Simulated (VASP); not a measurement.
OSZICAR of a VASP run on NiSb (NiAs type):

**OSZICAR**
```
       N       E                     dE             d eps       ncg     rms          rms(c)
DAV:   1     0.163823503309E+03    0.16382E+03   -0.11939E+04  1900   0.151E+03
DAV:   2    -0.126070312695E+02   -0.17643E+03   -0.17168E+03  1918   0.312E+02
DAV:   3    -0.214502394151E+02   -0.88432E+01   -0.85285E+01  2206   0.853E+01
DAV:   4    -0.217076514542E+02   -0.25741E+00   -0.25592E+00  2131   0.139E+01
DAV:   5    -0.217156169568E+02   -0.79655E-02   -0.79628E-02  2366   0.258E+00    0.132E+01
DAV:   6    -0.246662969441E+02   -0.29507E+01   -0.37011E+01  2084   0.110E+02    0.180E+01
DAV:   7    -0.203129182286E+02    0.43534E+01   -0.13651E+01  2074   0.768E+01    0.384E+00
DAV:   8    -0.203680844835E+02   -0.55166E-01   -0.17110E+00  2658   0.124E+01    0.271E+00
DAV:   9    -0.203068479592E+02    0.61237E-01   -0.25328E-01  2145   0.876E+00    0.643E-01
DAV:  10    -0.203075193558E+02   -0.67140E-03   -0.86452E-03  2649   0.133E+00    0.532E-01
DAV:  11    -0.203076309893E+02   -0.11163E-03   -0.28173E-03  2563   0.166E+00    0.490E-01
DAV:  12    -0.203069915023E+02    0.63949E-03   -0.13358E-03  2853   0.963E-01    0.129E-01
DAV:  13    -0.203068381136E+02    0.15339E-03   -0.66645E-04  2699   0.415E-01    0.526E-02
DAV:  14    -0.203068415497E+02   -0.34361E-05   -0.53297E-05  2101   0.708E-02    0.431E-02
DAV:  15    -0.203068419990E+02   -0.44926E-06   -0.74468E-06  2042   0.400E-02    0.624E-03
DAV:  16    -0.203068414896E+02    0.50941E-06   -0.45852E-07  2049   0.102E-02    0.491E-03
DAV:  17    -0.203068410228E+02    0.46679E-06   -0.33681E-07  1734   0.972E-03    0.920E-04
DAV:  18    -0.203068409699E+02    0.52853E-07   -0.61852E-08  1082   0.246E-03
   1 F= -.20306841E+02 E0= -.20307358E+02  d E =0.155134E-02
```

Q: Which electronic solver shows in the log?

A: It is blocked Davidson (ALGO = Normal, or the opening steps of other solvers). The INCAR had ALGO = Normal.

Q: How was spin treated?

A: Without spin polarisation: there is no mag entry.

Q: Can the final energy be trusted as converged?

A: The calculation finished and met its thresholds. It stopped with EDIFF = 1E-7, NELM = 100 (PBE GGA, plane waves, VASP's PBE PAW potentials (set 64)).

The compound is NiSb in the NiAs type structure. This cell was strained or had an atom moved on purpose. The run is not spin-polarised, so no magnetic state was tried.
